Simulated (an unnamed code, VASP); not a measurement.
## Cross-check of Cs4Cd3PbCl12 between VASP and the unnamed code

One calculation is typed for both programs; each brings its own data sets. How far apart do they land? The cell is generated by rule, not measured, and may not be a known phase. The two relaxations start from unlike cells of this crystal (the structure described is the unnamed code's start), so only their ends are compared.

Method: plane waves, with VASP 6.6.1 beside it; LDA, in the unnamed code.

## 1. The structure

Symmetry: Im-3m, No. 229, cubic system. Conventional cell: a = 11.200 Å, b = 11.200 Å, c = 11.200 Å, α = 90.00°, β = 90.00°, γ = 90.00°. Cs has 12 Cl at 3.96 Å nearest. Nearest to Cd lie 6 Cl at 2.80 Å. Nearest to Pb lie 6 Cl at 2.80 Å. Cl has 1 Pb at 2.80 Å and 1 Cd at 2.80 Å and 4 Cs at 3.96 Å nearest. Nearest to Cl lie 2 Cd at 2.80 Å and 4 Cs at 3.96 Å. It derives from CsPbCl3. Farther neighbours and most contacts between anions are not listed.

## 2. The unnamed code: relaxation of cell and atoms, LDA, pair 1

The unnamed code runs on its PAW soft_1 files.

The relaxed volume is the usual yardstick between codes: in a stiff, nearly cubic crystal its relative difference is about their pressure difference at one cell divided by the bulk modulus.

Contents of input.yaml:

```yaml
crystal:
  lattice:
    - [-5.5998970888, 5.5998970888, 5.5998970888]
    - [5.5998970888, -5.5998970888, 5.5998970888]
    - [5.5998970888, 5.5998970888, -5.5998970888]
  atoms:
    - { symbol: Cs, position: [0.0, 0.0, 0.0] }
    - { symbol: Cs, position: [0.5, 0.5, 0.0] }
    - { symbol: Cs, position: [0.5, 0.0, 0.5] }
    - { symbol: Cs, position: [0.0, 0.5, 0.5] }
    - { symbol: Cd, position: [0.5, 0.5, 0.5] }
    - { symbol: Pb, position: [0.0, 0.0, 0.5] }
    - { symbol: Cd, position: [0.0, 0.5, 0.0] }
    - { symbol: Cd, position: [0.5, 0.0, 0.0] }
    - { symbol: Cl, position: [0.25, 0.25, 0.5] }
    - { symbol: Cl, position: [0.75, 0.75, 0.5] }
    - { symbol: Cl, position: [0.75, 0.25, 0.0] }
    - { symbol: Cl, position: [0.25, 0.75, 0.0] }
    - { symbol: Cl, position: [0.5, 0.25, 0.25] }
    - { symbol: Cl, position: [0.0, 0.75, 0.25] }
    - { symbol: Cl, position: [0.0, 0.25, 0.75] }
    - { symbol: Cl, position: [0.5, 0.75, 0.75] }
    - { symbol: Cl, position: [0.25, 0.5, 0.25] }
    - { symbol: Cl, position: [0.75, 0.0, 0.25] }
    - { symbol: Cl, position: [0.75, 0.5, 0.75] }
    - { symbol: Cl, position: [0.25, 0.0, 0.75] }
kpoints:
  mp_grid: { grid: [2, 2, 2] }
hamiltonian:
  xc: lda
  pseudopotentials: { kind: paw, paw: { folder: soft_1 }, xc_functional: pbe }
scf:
  occupations: { method: fermi_dirac, width: 0.02 }
relax:
  f_tol: 0.02
  max_steps: 100
  cell: {}
```

Run with:

```
$ dft run input.yaml --threads 4 --pin off --max-ram 17510MiB --backend cpu --events-out ev --progress --plain --runs-dir out
```

Numbers of over 12 decimals in the logs are rounded to 6 here.

Log:

```text
Engine: dft, aarch64-unknown-linux-gnu
Pseudopotentials: kind: paw
Pseudopotential: Cs, paw, valence charge 9, recommended cutoff 420 eV (normal), soft_1/Cs.paw
Pseudopotential: Cd, paw, valence charge 20, recommended cutoff 420 eV (normal), soft_1/Cd.paw
Pseudopotential: Pb, paw, valence charge 14, recommended cutoff 420 eV (normal), soft_1/Pb.paw
Pseudopotential: Cl, paw, valence charge 7, recommended cutoff 420 eV (normal), soft_1/Cl.paw
Functional definition: SPW92
  exchange = slater_x
  correlation = pw_c
Crystal: 20 atoms, lattice volume = 702.425 Å³
Basis set: ecut = 420 eV, 13811 PW (Γ)
Bands: 117, of which v1, the nominal top of the filled ones, is band 97 counted from 1 (96 counted from 0)
Symmetry: 48 space group operations
Space group: Im-3m (ITA 229), of the structure as read, at distance tolerance 8.9e-5 Å
k-points: 3 of 8
Non-local potential: Cs, projectors of the file, l = 0: 3, l = 1: 2, l = 2: 2, l = 3: 2
Non-local potential: Cd, projectors of the file, l = 0: 3, l = 1: 2, l = 2: 2, l = 3: 1
Non-local potential: Pb, projectors of the file, l = 0: 2, l = 1: 2, l = 2: 2, l = 3: 1
Non-local potential: Cl, projectors of the file, l = 0: 2, l = 1: 2, l = 2: 1
PAW form: soft (Blöchl's): semilocal exchange-correlation on the pseudo side does not see the compensation charge
PAW frozen core: Cs, regenerated for the run's functional, and the local potential with it (the file was generated under x = pbe(κ = 0.804, μ = 0.219515), c = pbe(β = 0.066725))
PAW frozen core: Cd, regenerated for the run's functional, and the local potential with it (the file was generated under x = pbe(κ = 0.804, μ = 0.219515), c = pbe(β = 0.066725))
PAW frozen core: Pb, regenerated for the run's functional, and the local potential with it (the file was generated under x = pbe(κ = 0.804, μ = 0.219515), c = pbe(β = 0.066725))
PAW frozen core: Cl, regenerated for the run's functional, and the local potential with it (the file was generated under x = pbe(κ = 0.804, μ = 0.219515), c = pbe(β = 0.066725))
PAW one-centre angular grid: Cs, 194 points (default); XC on 64 Gauss nodes
PAW one-centre angular grid: Cd, 590 points (default); XC on 64 Gauss nodes
PAW one-centre angular grid: Pb, 590 points (default); XC on 64 Gauss nodes
PAW one-centre angular grid: Cl, 110 points (default); XC on 64 Gauss nodes
Initial density: superposition of atomic densities (chi_scale 0.1, normalization cell, long waves kept (reshape's long-wave potential 0.07 eV rms))
Initial wavefunctions: pseudopotential atomic-orbital guess
Functional: x = slater, c = lda
SCF iter   1: F=—  HF=-70543.685502 eV  |F-HF|=—  |Δ(HF+E_count)|=         —  Δρ=4.69e-2  dr2=2.84e1  ethr=3.10e-3  ⟨swp⟩=8.3  Hψ=1580  notcnv=0  defer=14
preconditioner: auto → Resta (q_TF=auto, 2.202 Å⁻¹)  ε∞=3.4  [insulator: Δε(μ)=0.487 eV  Ē_g=11.458 eV  σ=0.020 eV  W_gap=1.00  n_scr=134 (ndim 8)  ℏωp=17.8 eV  f_vac=0.031  D(μ)=0.00/eV (n_scr^D=0)  ε∞_Penn≈3.4]
SCF iter   2: F=—  HF=-70535.105865 eV  |F-HF|=—  |Δ(HF+E_count)|=    8.58e0  Δρ=1.26e-2  dr2=2.69e0  ethr=3.10e-3  ⟨swp⟩=5.0  Hψ=764  notcnv=0  defer=36
SCF iter   3: F=—  HF=-70534.065478 eV  |F-HF|=—  |Δ(HF+E_count)|=    1.04e0  Δρ=5.50e-3  dr2=6.73e-1  ethr=1.39e-3  ⟨swp⟩=4.0  Hψ=636  notcnv=0  defer=38
SCF iter   4: F=—  HF=-70533.723079 eV  |F-HF|=—  |Δ(HF+E_count)|=   3.42e-1  Δρ=2.08e-3  dr2=6.66e-2  ethr=3.47e-4  ⟨swp⟩=4.7  Hψ=646  notcnv=0  defer=40
SCF iter   5: F=—  HF=-70533.697432 eV  |F-HF|=—  |Δ(HF+E_count)|=   2.56e-2  Δρ=7.03e-4  dr2=5.90e-3  ethr=3.43e-5  ⟨swp⟩=3.3  Hψ=614  notcnv=0  defer=43
SCF iter   6: F=—  HF=-70533.696699 eV  |F-HF|=—  |Δ(HF+E_count)|=   7.33e-4  Δρ=1.85e-4  dr2=2.81e-4  ethr=3.04e-6  ⟨swp⟩=2.0  Hψ=465  notcnv=0  defer=43
SCF iter   7: F=—  HF=-70533.696755 eV  |F-HF|=—  |Δ(HF+E_count)|=   5.51e-5  Δρ=6.54e-5  dr2=3.08e-5  ethr=1.45e-7  ⟨swp⟩=2.0  Hψ=536  notcnv=0  defer=43
SCF iter   8: F=—  HF=-70533.697249 eV  |F-HF|=—  |Δ(HF+E_count)|=   4.94e-4  Δρ=1.90e-5  dr2=2.68e-6  ethr=1.59e-8  ⟨swp⟩=2.0  Hψ=599  notcnv=0  defer=43
SCF iter   9: F=—  HF=-70533.697249 eV  |F-HF|=—  |Δ(HF+E_count)|=   1.54e-7  Δρ=4.44e-6  dr2=1.44e-7  ethr=1.38e-9  ⟨swp⟩=2.0  Hψ=599  notcnv=0  defer=43
SCF iter  10: F=-70533.697249 eV  HF=-70533.697249 eV  |F-HF|=6.26e-9  |Δ(HF+E_count)|=   9.43e-8  Δρ=1.77e-6  dr2=2.46e-8  ethr=5.15e-11  ⟨swp⟩=5.0  Hψ=1114  notcnv=0
SCF 1 converged in 10 iterations: F = -70533.697249 eV  dr2 = 2.46e-8
  greatest PAW one-centre occupation: 1.000 electrons in one spin orbital (limit 2), on the Cd atom at site 7 (counted from 0), in its partial waves of l = 0
[...]
Crystal: 20 atoms, lattice volume = 567.685 Å³
Basis set: ecut = 420 eV, 11033 PW (Γ)
iter 1 solved again at ethr=2.72e-7 eV; its pass at ethr=3.10e-3 eV (dr2=5.28e-4 eV) is discarded
SCF iter   1: F=—  HF=-70536.638278 eV  |F-HF|=—  |Δ(HF+E_count)|=         —  Δρ=3.50e-4  dr2=3.72e-4  ethr=2.72e-7  ⟨swp⟩=3.3  Hψ=1613  notcnv=0
preconditioner: auto → Resta (q_TF=auto, 2.281 Å⁻¹)  ε∞=3.5  [insulator: Δε(μ)=2.378 eV  Ē_g=12.854 eV  σ=0.020 eV  W_gap=1.00  n_scr=134 (ndim 8)  ℏωp=20.3 eV  f_vac=0.030  D(μ)=0.00/eV (n_scr^D=0)  ε∞_Penn≈3.5]
SCF iter   2: F=—  HF=-70536.638188 eV  |F-HF|=—  |Δ(HF+E_count)|=   8.97e-5  Δρ=1.84e-4  dr2=9.83e-5  ethr=1.92e-7  ⟨swp⟩=1.3  Hψ=352  notcnv=0
SCF iter   3: F=—  HF=-70536.638156 eV  |F-HF|=—  |Δ(HF+E_count)|=   3.22e-5  Δρ=2.73e-5  dr2=6.37e-6  ethr=5.07e-8  ⟨swp⟩=2.7  Hψ=631  notcnv=0
SCF iter   4: F=-70536.638154 eV  HF=-70536.638154 eV  |F-HF|=2.51e-7  |Δ(HF+E_count)|=   2.06e-6  Δρ=8.42e-6  dr2=5.83e-7  ethr=3.01e-10  ⟨swp⟩=3.7  Hψ=1455  notcnv=0
SCF 5 converged in 4 iterations: F = -70536.638154 eV  dr2 = 5.83e-7
relax step   5: F+E_penalty+E_count = -70536.63815367 eV  Δ(F+E_penalty+E_count) = -3.329e-3 eV  max|allowed force component| = 5.207e-2 eV/Å  Δτ_max = 0.0137 Å  P = -0.066 GPa  Ω = 567.685 Å³  energy of the carried Pulay correction = +6.964e-3 eV  (4 SCF iters, dr2 threshold 5.83e-7 eV, accepted)
[...]
relax step   6: F+E_penalty+E_count = -70536.63918431 eV  Δ(F+E_penalty+E_count) = -1.031e-3 eV  max|allowed force component| = 1.139e-3 eV/Å  Δτ_max = 0.0052 Å  P = +0.006 GPa  Ω = 566.499 Å³  energy of the carried Pulay correction = +7.032e-3 eV  (5 SCF iters, dr2 threshold 1.69e-7 eV, accepted)
[...]
relax step   7: F+E_penalty+E_count = -70536.63343785 eV  Δ(F+E_penalty+E_count) = +5.746e-3 eV  max|allowed force component| = 1.187e-3 eV/Å  Δτ_max = 0.0000 Å  P = +0.002 GPa  Ω = 566.499 Å³  stress off target by 1.54e-3 GPa  SCF on the basis re-selected at this cell (its energy is not comparable with the rows above)  (6 SCF iters)
basis re-selected at this cell: Δ(F+E_penalty+E_count) = +5.746e-3 eV, ΔP = -0.005 GPa vs the last step (what re-selecting the basis moved, of the pressure what is left beyond the Pulay correction that the steps carried, after the strain that the cell walked since its last selection, with what the two solves' SCF thresholds leave and, on support functions, any second-order correction that the steps lacked; it is no measure of the basis error at this ecutwfc). The dense FFT grid was sized anew with the basis: this SCF ran on 64×64×64 points, the steps before it on 72×72×72, so part of this shift can come from that change (see relax.cell in the input reference). [rest of the remark cut]
SCF converged after 6 iterations
Free energy (F): -70536.633438 eV
Harris-Foulkes:  -70536.633438 eV  (|F-HF|=1.46e-11)
Internal energy: -70536.633438 eV  (E = F + TS)
E sigma→0 (E₀):  -70536.633438 eV
Fermi energy:    5.922385 eV
--- Per-component energies (eV) ---
  E_band       = -2047.794531
  E_kinetic    = 4030.967855
  E_local      = -19583.462401  (includes V_loc(G=0)·N_el)
  E_nonlocal   = 1192.576825
  E_hartree    = 8512.536551
  E_xc         = -2664.295895
  E_vxc        = -2677.763597  (∫ρ·V_xc dr)
  E_paw        = -49066.880977  (= ΣΔE_a)
  E_vpaw       = -2035.188939  (= ΣTr[D̂ρ^β])
  E_aug_tail   = 0.002210  (compensation charges beyond the density's cutoff)
  E_ewald      = -12963.667830
  E_core_change = 5.590226  (= ΣΔE_core)
  E_smearing   = -0.000000  (= −TS)
  E_closure    = 0.000000  (closes the sum)
  Σ components = -70536.633438   (vs F -70536.633438, Δ=0.00e0)
--- Forces (eV/Å), atoms counted from 1 ---
  atom   1  Cs    -0.00000000    -0.00000000     0.00000000
  atom   2  Cs    -0.00000000    -0.00000000     0.00000000
  atom   3  Cs    -0.00000000     0.00000000     0.00000000
  atom   4  Cs    -0.00000000     0.00000000    -0.00000000
  atom   5  Cd    -0.00000000    -0.00000000     0.00000000
  atom   6  Pb    -0.00000000    -0.00000000     0.00000000
  atom   7  Cd    -0.00000000    -0.00000000     0.00000000
  atom   8  Cd    -0.00000000    -0.00000000    -0.00000000
  atom   9  Cl     0.00000000    -0.00000000     0.00118650
  atom  10  Cl    -0.00000000    -0.00000000    -0.00118650
  atom  11  Cl    -0.00000000    -0.00000000     0.00000000
  atom  12  Cl    -0.00000000    -0.00000000     0.00000000
  atom  13  Cl     0.00000000    -0.00000000    -0.00000000
  atom  14  Cl    -0.00118650     0.00000000     0.00000000
  atom  15  Cl     0.00118650    -0.00000000    -0.00000000
  atom  16  Cl     0.00000000     0.00000000     0.00000000
  atom  17  Cl     0.00000000     0.00000000     0.00000000
  atom  18  Cl    -0.00000000    -0.00118650     0.00000000
  atom  19  Cl    -0.00000000     0.00000000    -0.00000000
  atom  20  Cl     0.00000000     0.00118650     0.00000000
  max |Σ_I F_I| component: 5.83e-18 eV/Å
--- Stress (GPa, compression-positive) ---
        0.001544      -0.000000       0.000000
        0.000000       0.001544      -0.000000
       -0.000000       0.000000       0.001544
  P = ⅓ Tr σ = 0.0015 GPa (0.015 kbar)
--- Relaxed structure (6 steps of the walk, 6 accepted, 1 SCFs on fresh bases) ---
  F+E_penalty+E_count = -70536.63343785 eV   max|allowed force component| = 1.187e-3 eV/Å   (the final SCF, on the basis selected at the relaxed cell)
  cell:  # Å, volume = 566.4993 Å³
    - [-5.212505, 5.212505, 5.212505]
    - [5.212505, -5.212505, 5.212505]
    - [5.212505, 5.212505, -5.212505]
  atoms:
    - { symbol: Cs, position: [0, 0, 1.2778331860269409e-19] }
    - { symbol: Cs, position: [0.5, 0.5, 1.2778331860269384e-19] }
    - { symbol: Cs, position: [0.5, 0, 0.5] }
    - { symbol: Cs, position: [0, 0.5, 0.5] }
    - { symbol: Cd, position: [0.5, 0.5, 0.5] }
    - { symbol: Pb, position: [0.0, 0.0, 0.5] }
    - { symbol: Cd, position: [0.0, 0.5, 0.0] }
    - { symbol: Cd, position: [0.5, 0.0, 0.0] }
    - { symbol: Cl, position: [0.261417, 0.261417, 0.5] }
    - { symbol: Cl, position: [0.738583, 0.738583, 0.5] }
    - { symbol: Cl, position: [0.75, 0.250000, 0.0] }
    - { symbol: Cl, position: [0.250000, 0.75, 0.0] }
    - { symbol: Cl, position: [0.5, 0.250000, 0.25] }
    - { symbol: Cl, position: [0.0, 0.738583, 0.238583] }
    - { symbol: Cl, position: [0.0, 0.261417, 0.761417] }
    - { symbol: Cl, position: [0.5, 0.750000, 0.750000] }
    - { symbol: Cl, position: [0.250000, 0.5, 0.25] }
    - { symbol: Cl, position: [0.738583, 0.0, 0.238583] }
    - { symbol: Cl, position: [0.750000, 0.5, 0.750000] }
    - { symbol: Cl, position: [0.261417, 0.0, 0.761417] }
```

Wall time 27 s (4 threads of Arm Neoverse V1, shared host); peak memory 1.4 GiB.

[end of part 1 of 3]

[Lines on the potential files, build, host, timing and source positions are cut from VASP's logs without a mark.]

[Logs are printed without paths, hosts, clocks, repeated set-up lines and the standing remarks that a program may print on its own settings, such as how far it seeks lower states.]

[Hosts, paths, dates, database ids (printed as entryN), source tags and the programs' standing remarks are cut or masked in the printed files.]

[VASP runs that did not converge can be left out without a line of their own.]
